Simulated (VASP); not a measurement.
A VASP calculation is set up with these files.

**KPOINTS**
```
Automatic mesh
0
Gamma
9 9 9
0 0 0
```

### INCAR
```
SYSTEM = CuZn
PREC = Accurate
ENCUT = 180
EDIFF = 1E-6
NELM = 100
ALGO = Normal
LREAL = .FALSE.
LASPH = .TRUE.
ISMEAR = 1
SIGMA = 0.1
GGA = PE
LMAXMIX = 4
LWAVE = .FALSE.
LCHARG = .FALSE.
ISIF = 3
IBRION = 2
NSW = 40
EDIFFG = -0.01
```

POSCAR:
```
CuZn
1
    2.9500000000     0.0000000000     0.0000000000
    0.0000000000     2.9500000000     0.0000000000
    0.0000000000     0.0000000000     2.9500000000
Zn Cu
1 1
Direct
  0.5000000000   0.5000000000   0.5000000000
  0.0000000000   0.0000000000   0.0000000000
```

POTCAR, in this order: Zn Cu (PBE.64 set). Program: vasp_std.

Output

### standard output
```
 POSCAR found type information on POSCAR ZnCu
 POSCAR found :  2 types and       2 ions
 Reading from existing POTCAR
 Reading from existing POTCAR
 LDA part: xc-table for (Slater+PW92), standard interpolation
 POSCAR, INCAR and KPOINTS ok, starting setup
 WAVECAR not read
 entering main loop
       N       E                     dE             d eps       ncg     rms          rms(c)
DAV:   1     0.606292899323E+02    0.60629E+02   -0.67189E+03  1097   0.894E+02
DAV:   2    -0.873526054355E+00   -0.61503E+02   -0.60170E+02  1099   0.192E+02
DAV:   3    -0.146994670922E+01   -0.59642E+00   -0.59582E+00  1239   0.218E+01
DAV:   4    -0.147099860912E+01   -0.10519E-02   -0.10519E-02  1218   0.820E-01
DAV:   5    -0.147100166391E+01   -0.30548E-05   -0.30555E-05  1267   0.424E-02    0.147E+01
DAV:   6    -0.135953977001E-01    0.14574E+01   -0.42210E+01  1064   0.888E+01    0.763E+00
DAV:   7     0.173295726900E+01    0.17466E+01   -0.53715E+00  1078   0.798E+01    0.151E+00
DAV:   8     0.175899910529E+01    0.26042E-01   -0.50222E-01  1270   0.883E+00    0.817E-01
DAV:   9     0.175577868282E+01   -0.32204E-02   -0.73261E-02  1113   0.373E+00    0.399E-01
DAV:  10     0.175839088124E+01    0.26122E-02   -0.25898E-02  1281   0.247E+00    0.142E-01
DAV:  11     0.175883777019E+01    0.44689E-03   -0.21411E-03  1218   0.679E-01    0.147E-02
DAV:  12     0.175883607330E+01   -0.16969E-05   -0.39517E-05  1302   0.475E-02    0.218E-03
DAV:  13     0.175883619957E+01    0.12627E-06   -0.47021E-07   779   0.809E-03
   1 F= 0.17588362E+01 E0= 0.17588510E+01  d E =0.175884E+01
 curvature:   0.00 expect dE= 0.000E+00 dE for cont linesearch  0.000E+00
 trial: gam= 0.00000 g(F)=  0.000E+00 g(S)=  0.324E+03 ort = 0.000E+00 (trialstep = 0.100E+01)
 search vector abs. value=  0.324E+03
 bond charge predicted

 -----------------------------------------------------------------------------
|                                                                             |
|     EEEEEEE  RRRRRR   RRRRRR   OOOOOOO  RRRRRR      ###     ###     ###     |
|     E        R     R  R     R  O     O  R     R     ###     ###     ###     |
|     E        R     R  R     R  O     O  R     R     ###     ###     ###     |
|     EEEEE    RRRRRR   RRRRRR   O     O  RRRRRR       #       #       #      |
|     E        R   R    R   R    O     O  R   R                               |
|     E        R    R   R    R   O     O  R    R      ###     ###     ###     |
|     EEEEEEE  R     R  R     R  OOOOOOO  R     R     ###     ###     ###     |
|                                                                             |
|     Orbital orthonormalization failed in the inversion of matrix            |
|     LAPACK: Routine ZPOTRF failed! kpoint: 1 spin: 1                        |
|                                                                             |
|     Possible solutions for this issue are:                                  |
|     - Please check whether the atoms are too close to each other.           |
|     - Decreasing POTIM might help during relaxations or MDs.                |
|     - Deleting CHGCAR or WAVECAR if incompatible with the structure.        |
|     - Try calculating without symmetrizing (ISYM = 0 or ISYM = -1).         |
|                                                                             |
|       ---->  I REFUSE TO CONTINUE WITH THIS SICK JOB ... BYE!!! <----       |
|                                                                             |
 -----------------------------------------------------------------------------
```

**Question.** Read input and log: which fault does this run have?
A. a line-mode KPOINTS file was used for a self-consistent run
B. ENCUT is too low for a cell relaxation, so Pulay stress biases the volume
C. the lattice vectors carry noise near SYMPREC
D. NSW = 0, so the ions never move

**Answer.** B, ENCUT is too low for a cell relaxation, so Pulay stress biases the volume. VASP stops with an error: Orbital orthonormalization failed in the inversion of matrix LAPACK: Routine ZPOTRF failed! kpoint: 1 spin: 1 Possible solutions for this issue are: - Please check whether the atoms are too close to each other. - Decreasing POTIM might help during relaxations or MDs. - Deleting CHGCAR or WAVECAR if incompatible with the structure. - Try calculating without symmetrizing (ISYM = 0 or ISYM = -1). ----> I REFUSE TO CONTINUE WITH THIS SICK JOB ... BYE!!! <----

To mend it, set ENCUT = 400.

The mended run (PBE GGA, plane waves, VASP's PBE PAW potentials (set 64)) converges, and its OSZICAR ends with
```
   3 F= -.49984796E+01 E0= -.49988267E+01  d E =-.190877E-02
```

The compound is CuZn in the CsCl type structure. The mended run relaxes the cell from a = 2.95 Å to 2.964 Å. The electron count is odd and the run is not spin-polarised, which forces a metal.
